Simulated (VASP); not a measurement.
Here is a VASP 6.6.1 calculation.

The input INCAR:

```
ALGO = Fast
EDIFF = 1E-7
ENCUT = 520
GGA = PE
ISIF = 2
ISMEAR = 0
ISPIN = 2
LASPH = T
LCHARG = F
LDAU = T
LDAUJ = 0 0
LDAUL = 3 -1
LDAUPRINT = 1
LDAUTYPE = 2
LDAUU = 7.1 0
LMAXMIX = 6
LORBIT = 11
LREAL = F
LWAVE = F
MAGMOM = 7.74 0
NBANDS = 23
NELM = 150
PREC = Accurate
SIGMA = 0.05
```

KPOINTS

```
k-points
0
Gamma
  6 6 6
```

POSCAR

```
CmSe
1.0
    0.0000000000      3.3109211643      3.3109211643
    3.3109211643      0.0000000000      3.3109211643
    3.3109211643      3.3109211643      0.0000000000
Cm Se
1 1
Direct
    0.0000000000      0.0000000000      0.0000000000
    0.2500000000      0.2500000000      0.2500000000
```

Potentials or basis: VASP PAW PBE potentials, release 64 (Cm, Se).

Launch:

```bash
$ cat potpaw_PBE.64/Cm/POTCAR potpaw_PBE.64/Se/POTCAR > POTCAR
$ mpirun -np 1 vasp_std > vasp.out
```

Task: What does it give for the pressure?

Result: 0.0 GPa.

Task: What does it give for the net moment?

Result: 7.92 μB per cell.

Task: Predict the site moments.

Result: Cm +7.25; Se -0.07 μB.

Eigenvalues of the final occupation matrices:
```csv
site,spin,trace,eigenvalues
site 1 f,1,6.98,1.00 1.00 1.00 1.00 1.00 1.00 1.00
site 1 f,2,0.03,0.00 0.00 0.00 0.00 0.00 0.00 0.01
```

Caveat: the magnetic or orbital state may not be the lowest; spin-orbit coupling is left out, which moves the levels of the heavy elements. The state reached can hang on the start; a lower one may exist.

The PBE+U single point behind this (2 atoms in its input) took 60 s on one MPI rank of Intel Xeon 6975P-C (Granite Rapids). The host was shared with other jobs, which can slow a run.
